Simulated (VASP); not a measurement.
# HgGeSe2 (alpha-NaFeO2 type (invented)) (R-3m) in VASP: single point with PBEsol

Aim: the single point of HgGeSe2 (alpha-NaFeO2 type (invented)) with PBEsol.

Everything below comes from runs of VASP 6.6.1. Logs are shortened: lines on timing, memory, paths and dates and some standing lists are left out, and cuts for length are marked.

### 1 The cell of the first run

The structure is trigonal, space group R-3m (No. 166). Conventional cell: a = 4.038 Å, b = 4.038 Å, c = 19.780 Å, α = 90.00°, β = 90.00°, γ = 120.00°. Within 3.8 Å of Hg (site symmetry -3m) lie 6 Se at 2.86 Å. Within 3.8 Å of Ge (site symmetry -3m) lie 6 Se at 2.86 Å. Within 3.8 Å of Se (site symmetry 3m) lie 3 Hg at 2.86 Å and 3 Ge at 2.86 Å.

### 2 Single point, PBEsol

INCAR

```
SYSTEM = HgGeSe2
PREC     = Accurate       ! precision mode
ENCUT    = 520            ! plane-wave cutoff, eV
EDIFF    = 1E-6           ! SCF threshold, eV
ISMEAR   = 0              ! smearing method
SIGMA    = 0.1            ! smearing width, eV
LREAL    = .False.        ! projectors in reciprocal space
LASPH    = .True.         ! aspherical terms in the spheres
NELM     = 60             ! most SCF steps
ALGO     = Normal         ! electronic algorithm
ISIF     = 2              ! what is computed and relaxed
LWAVE    = .False.        ! write WAVECAR
LCHARG   = .False.        ! write CHGCAR
GGA      = PS             ! functional
NBANDS   = 27             ! bands
```

KPOINTS

```
regular mesh
0
Gamma
  6 6 6
  0 0 0
```

POSCAR

```
HgGeSe2
1.0
    2.0187900000      1.1655490000      6.5933400000
   -2.0187900000      1.1655490000      6.5933400000
    0.0000000000     -2.3310980000      6.5933400000
Hg Ge Se
1 1 2
Direct
    1.0000000000      0.0000000000      0.0000000000
    0.5000000000      0.5000000000      0.5000000000
    0.2500000000      0.2500000000      0.2500000000
    0.7500000000      0.7500000000      0.7500000000
```

Potentials or basis: VASP PAW PBE potentials, release 64 (Hg, Ge_d, Se).

On the command line:

```console
cat potpaw_PBE.64/Hg/POTCAR potpaw_PBE.64/Ge_d/POTCAR potpaw_PBE.64/Se/POTCAR > POTCAR
mpirun -np 1 vasp_std > vasp.out
```

OUTCAR:

```text
SYSTEM = HgGeSe2
   PREC = Accurate
   ENCUT = 520
   EDIFF = 1E-6
   ISMEAR = 0
   LREAL = .False.
   LASPH = .True.
   NELM = 60
   ISIF = 2
   GGA = PS

 ion  position               nearest neighbor table
   1  0.000  0.000  0.000-   4 2.86   4 2.86   3 2.86   3 2.86   4 2.86   3 2.86
   2  0.500  0.500  0.500-   3 2.86   3 2.86   4 2.86   4 2.86   3 2.86   4 2.86
   3  0.250  0.250  0.250-   1 2.86   1 2.86   2 2.86   2 2.86   1 2.86   2 2.86
   4  0.750  0.750  0.750-   2 2.86   2 2.86   1 2.86   1 2.86   2 2.86   1 2.86

  LATTYP: Found a trigonal (rhomboedric) cell.
 ALAT       =     6.9932932079
 COS(alpha) =     0.8333332998

  Lattice vectors:

 A1 = (   2.0187900000,   1.1655490000,   6.5933400000)
 A2 = (  -2.0187900000,   1.1655490000,   6.5933400000)
 A3 = (   0.0000000000,  -2.3310980000,   6.5933400000)

Analysis of symmetry for initial positions (statically):
=====================================================================
 Subroutine PRICEL returns:
 Original cell was already a primitive cell.

 Routine SETGRP: Setting up the symmetry group for a
 trigonal (rhombohedral) supercell.

 Subroutine GETGRP returns: Found 12 space group operations
 (whereof 12 operations were pure point group operations)
 out of a pool of 12 trial point group operations.

The static configuration has the point symmetry D_3d.

Analysis of symmetry for dynamics (positions and initial velocities):
=====================================================================
 Subroutine PRICEL returns:
 Original cell was already a primitive cell.

 Routine SETGRP: Setting up the symmetry group for a
 trigonal (rhombohedral) supercell.

 Subroutine GETGRP returns: Found 12 space group operations
 (whereof 12 operations were pure point group operations)
 out of a pool of 12 trial point group operations.

The dynamic configuration has the point symmetry D_3d.

 Subroutine INISYM returns: Found 12 space group operations
 (whereof 12 operations are pure point group operations),
 and found     1 'primitive' translations

----------------------------------------------------------------------------------------

                                     Primitive cell

  volume of cell :      93.0847

  direct lattice vectors                    reciprocal lattice vectors
     2.018790000  1.165549000  6.593340000     0.247673111  0.142994131  0.050556066
    -2.018790000  1.165549000  6.593340000    -0.247673111  0.142994131  0.050556066
     0.000000000 -2.331098000  6.593340000     0.000000000 -0.285988262  0.050556066

  length of vectors
     6.993293208  6.993293208  6.993293233     0.290422464  0.290422464  0.290422455

  position of ions in fractional coordinates (direct lattice)
     0.000000000  0.000000000  0.000000000
     0.500000000  0.500000000  0.500000000
     0.250000000  0.250000000  0.250000000
     0.750000000  0.750000000  0.750000000

  ion indices of the primitive-cell ions
   primitive index   ion index
                 1           1
                 2           2
                 3           3
                 4           4

----------------------------------------------------------------------------------------

 KPOINTS: regular mesh

Automatic generation of k-mesh.
 Grid dimensions read from file:
 generate k-points for:    6    6    6

 Generating k-lattice:

  Cartesian coordinates                     Fractional coordinates (reciprocal lattice)
     0.041278852  0.023832355  0.008426011     0.166666667  0.000000000 -0.000000000
    -0.041278852  0.023832355  0.008426011     0.000000000  0.166666667 -0.000000000
     0.000000000 -0.047664710  0.008426011    -0.000000000 -0.000000000  0.166666667

  Length of vectors
     0.048403744  0.048403744  0.048403742

  Shift w.r.t. Gamma in fractional coordinates (k-lattice)
     0.000000000  0.000000000  0.000000000

 Subroutine IBZKPT returns following result:
 ===========================================

 Found     32 irreducible k-points:

 Following reciprocal coordinates:
            Coordinates               Weight
  0.000000  0.000000  0.000000      1.000000
  0.166667  0.000000  0.000000      6.000000
  0.333333  0.000000  0.000000      6.000000
  0.500000  0.000000  0.000000      3.000000
  0.166667  0.166667 -0.000000      6.000000
  0.333333  0.166667  0.000000     12.000000
[... 16 lines left out ...]
  0.500000  0.500000  0.166667      6.000000
 -0.333333  0.500000  0.166667     12.000000
 [... further k-points ...]
   k-points           NKPTS =     32   k-points in BZ     NKDIM =     32   number of bands    NBANDS=     27
   number of dos      NEDOS =    301   number of ions     NIONS =      4
   total plane-waves  NPLWV = 157464
   dimension x,y,z NGX =    54 NGY =   54 NGZ =   54
   dimension x,y,z NGXF=   108 NGYF=  108 NGZF=  108
   ions per type =               1   1   2
   NGX,Y,Z   is equivalent  to a cutoff of  12.84, 12.84, 12.84 a.u.
   NGXF,Y,Z  is equivalent  to a cutoff of  25.67, 25.67, 25.67 a.u.
 SYSTEM =  HgGeSe2
   PREC   = accura    normal or accurate (medium, high low for compatibility)
   ISTART =      0    job   : 0-new  1-cont  2-samecut
   ICHARG =      2    charge: 1-file 2-atom 10-const
   ISPIN  =      1    spin polarized calculation?
   LNONCOLLINEAR =      F non collinear calculations
   LSORBIT =      F    spin-orbit coupling
   LASPH  =      T    aspherical Exc in radial PAW
   ENCUT  =  520.0 eV  38.22 Ry    6.18 a.u.  13.00 13.00 13.00*2*pi/ulx,y,z
   NELM   =     60;   NELMIN=  2; NELMDL= -5     # of ELM steps
   EDIFF  = 0.1E-05   stopping-criterion for ELM
   LREAL  =      F    real-space projection
   EDIFFG = 0.1E-04   stopping-criterion for IOM
   NSW    =      0    number of steps for IOM
   IBRION =     -1    ionic relax: 0-MD 1-quasi-New 2-CG
   NFREE  =      0    steps in history (QN), initial steepest desc. (CG)
   ISIF   =      2    stress and relaxation
   ISYM   =      2    0-nonsym 1-usesym 2-fastsym
   POTIM  = 0.5000    time-step for ionic-motion
   TEBEG  =    0.0;   TEEND  =   0.0 temperature during run
   PSTRESS=    0.0 pullay stress
   NELECT =      38.0000    total number of electrons
   NUPDOWN=      -1.0000    fix difference up-down
   EMIN   =  10.00;   EMAX   =-10.00  energy-range for DOS
   EFERMI =   0.00;   METHOD = LEGACY
   ISMEAR =     0;   SIGMA  =   0.10  broadening in eV -4-tet -1-fermi 0-gaus
   EFERMI_NEDOS =   21; number of points for ismear=-14 and -15
   IALGO  =     38    algorithm
   IMIX   =      4    mixing-type and parameters
     AMIX     =   0.40;   BMIX     =  1.00
     AMIX_MAG =   1.60;   BMIX_MAG =  1.00
  volume/ion in A,a.u.               =      23.27       157.04
  Fermi-wavevector in a.u.,A,eV,Ry     =   1.214441  2.294961 20.066796  1.474868
  Thomas-Fermi vector in A             =   2.349861
   LORBIT       =      0    0 simple, 1 ext, 2 COOP (PROOUT), +10 PAW based schemes
   GGA     = PS    functional components
   LHFCALC =     F    Hartree Fock is set to
   AEXX    =    0.0000 exact exchange contribution
   IVDW    =     0    specifies the selected vdW correction
   LEPSILON=     F    determine dielectric tensor
   LRPA    =     F    only Hartree local field effects (RPA)
 non-spin polarized calculation
 Gauss-broadening in eV      SIGMA  =   0.10
  energy-cutoff  :      520.00
  volume of cell :       93.08
 maximum number of plane-waves:      2532
 NGX is ok and might be reduce to    54
   NGX = 25   NGY = 25   NGZ = 25

 number of electron      38.0000008 magnetization

 Free energy of the ion-electron system (eV)
  ---------------------------------------------------
  ext. energy  EPLUGINS =         0.00000000
  ---------------------------------------------------
  free energy    TOTEN  =       -13.74497113 eV

  energy without entropy =      -13.73408253  energy(sigma->0) =      -13.73952683

 E-fermi :   3.8000     XC(G=0): -10.2761

 val. band max:        3.7959601247   @ k =   0.3333   0.1667   0.1667
 cond. band min:       3.8116783471   @ k =  -0.3333   0.5000   0.3333
 fundamental gap:      0.0157182224
 Fermi energy:         3.8000366722

 k-point     1 :       0.0000    0.0000    0.0000
  band No.  band energies     occupation
      1     -21.0125      2.00000
      2     -21.0125      2.00000
      3     -21.0083      2.00000
      4     -21.0076      2.00000
      5     -21.0076      2.00000
      6     -10.3355      2.00000
[... 19 lines left out ...]
     26      11.0668      0.00000
     27      11.0670      0.00000

 k-point     2 :       0.1667    0.0000    0.0000
  band No.  band energies     occupation
      1     -21.0134      2.00000
      2     -21.0118      2.00000
      3     -21.0081      2.00000
      4     -21.0075      2.00000
      5     -21.0073      2.00000
      6     -10.1173      2.00000
[... 19 lines left out ...]
     26      10.4199      0.00000
     27      10.7500      0.00000

 k-point     3 :       0.3333    0.0000    0.0000
  band No.  band energies     occupation
      1     -21.0152      2.00000
      2     -21.0109      2.00000
      3     -21.0089      2.00000
      4     -21.0061      2.00000
      5     -21.0059      2.00000
      6      -9.5835      2.00000
[... 19 lines left out ...]
     26      10.5804      0.00000
     27      10.9623      0.00000

 k-point     4 :       0.5000    0.0000    0.0000
  band No.  band energies     occupation
      1     -21.0162      2.00000
      2     -21.0107      2.00000
      3     -21.0093      2.00000
      4     -21.0052      2.00000
      5     -21.0051      2.00000
      6      -9.1911      2.00000
[... 19 lines left out ...]
     26      10.4069      0.00000
     27      11.3236      0.00000

 k-point     5 :       0.1667    0.1667   -0.0000
  band No.  band energies     occupation
      1     -21.0134      2.00000
      2     -21.0118      2.00000
      3     -21.0081      2.00000
      4     -21.0075      2.00000
      5     -21.0073      2.00000
      6     -10.0969      2.00000
[... 19 lines left out ...]
     26      10.0164      0.00000
     27      11.2186      0.00000

 k-point     6 :       0.3333    0.1667    0.0000
  band No.  band energies     occupation
      1     -21.0142      2.00000
      2     -21.0115      2.00000
      3     -21.0083      2.00000
      4     -21.0074      2.00000
      5     -21.0059      2.00000
      6      -9.7049      2.00000
[... 444 lines left out ...]
      1     -21.0151      2.00000
      2     -21.0116      2.00000
      3     -21.0086      2.00000
      4     -21.0063      2.00000
      5     -21.0051      2.00000
      6      -9.1884      2.00000
[... 19 lines left out ...]
     26      10.7342      0.00000
     27      11.4405      0.00000

 k-point    22 :      -0.1667    0.3333    0.1667
  band No.  band energies     occupation
      1     -21.0151      2.00000
      2     -21.0116      2.00000
      3     -21.0086      2.00000
      4     -21.0063      2.00000
      5     -21.0051      2.00000
      6      -9.2133      2.00000
[... 19 lines left out ...]
     26      11.1502      0.00000
     27      12.3746      0.00000

 k-point    23 :       0.5000    0.5000    0.1667
  band No.  band energies     occupation
      1     -21.0152      2.00000
      2     -21.0109      2.00000
      3     -21.0089      2.00000
      4     -21.0061      2.00000
      5     -21.0059      2.00000
      6      -9.4102      2.00000
[... 19 lines left out ...]
     26      10.9308      0.00000
     27      11.2712      0.00000

 k-point    24 :      -0.3333    0.5000    0.1667
  band No.  band energies     occupation
      1     -21.0151      2.00000
      2     -21.0116      2.00000
      3     -21.0086      2.00000
      4     -21.0062      2.00000
      5     -21.0051      2.00000
      6      -9.1572      2.00000
[... 19 lines left out ...]
     26      10.7419      0.00000
     27      11.2395      0.00000

 [... further k-points ...]
[... 5 lines left out ...]
  --------------------------------------------------------------------------------------
  -------------------------------------------------------------------------------------
  Total       -1.3690475     -1.3690476     -1.9336505      0.0000000      0.0000000     -0.0000000
  in kB      -23.5640910    -23.5640930    -33.2820563      0.0000000      0.0000000     -0.0000000
  external PRESSURE =     -26.8034135 kB  Pullay stress =       0.0000000 kB

 VOLUME and BASIS-vectors are now :
 -----------------------------------------------------------------------------
  energy-cutoff  :      520.00
  volume of cell :       93.08
      direct lattice vectors                 reciprocal lattice vectors
     2.018790000  1.165549000  6.593340000     0.247673111  0.142994131  0.050556066
    -2.018790000  1.165549000  6.593340000    -0.247673111  0.142994131  0.050556066
     0.000000000 -2.331098000  6.593340000     0.000000000 -0.285988262  0.050556066

 POSITION                                       TOTAL-FORCE (eV/Angst)
 -----------------------------------------------------------------------------------
      0.00000      0.00000      0.00000        -0.000000      0.000000      0.000000
      0.00000      0.00000      9.89001         0.000000      0.000000      0.000000
      0.00000      0.00000      4.94501        -0.000000      0.000000     -0.413255
      0.00000      0.00000     14.83502        -0.000000     -0.000000      0.413255
 -----------------------------------------------------------------------------------
    total drift:                                0.000000     -0.000000      0.000000

  FREE ENERGIE OF THE ION-ELECTRON SYSTEM (eV)
  ---------------------------------------------------
  free  energy   TOTEN  =       -13.7449711273 eV

  energy  without entropy=      -13.7340825327  energy(sigma->0) =      -13.73952683
```

Run time: 1.7 min. Hardware: 1 thread of Intel Xeon 6975P-C (Granite Rapids), shared host; peak memory 0.42 GiB.

Results:

| Quantity | Value |
| --- | --- |
| Free energy | -13.7450 eV |
| Pressure | -2.7 GPa |
| Largest force | 0.413 eV/Å |
| Band gap on the k mesh | zero (band 19 reaches 3.90 eV, above the bottom of band 20 at 3.23 eV) |

Forces in eV/Å, atoms in the order of the input:
```
Hg   0.000  0.000  0.000
Ge   0.000  0.000  0.000
Se   0.000  0.000 -0.413
Se   0.000  0.000  0.413
```

Levels at points of the mesh, in eV from the Fermi level:
| k point | band 15 | band 16 | band 17 | band 18 | band 19 | band 20 | band 21 | band 22 | band 23 | band 24 |
| --- | --- | --- | --- | --- | --- | --- | --- | --- | --- | --- |
| (0.00, 0.00, 0.00) | -1.72 | -1.71 | -1.71 | -0.93 | -0.93 | 1.05 | 2.02 | 2.02 | 2.38 | 6.40 |
| (0.50, 0.00, 0.00) | -3.46 | -3.19 | -2.42 | -2.35 | -1.68 | -0.57 | 3.75 | 3.76 | 4.42 | 5.51 |
| (0.50, 0.50, 0.00) | -4.43 | -3.33 | -3.33 | -0.89 | -0.84 | 1.18 | 2.29 | 2.39 | 2.49 | 4.31 |
| (0.50, 0.50, 0.50) | -1.56 | -1.56 | -1.26 | -1.26 | -0.45 | 0.43 | 2.68 | 2.68 | 3.79 | 4.14 |

Caveat: the PAW data sets were made with another functional, which shifts forces and pressure a little; spin-orbit coupling is left out, which moves the levels of the heavy elements.
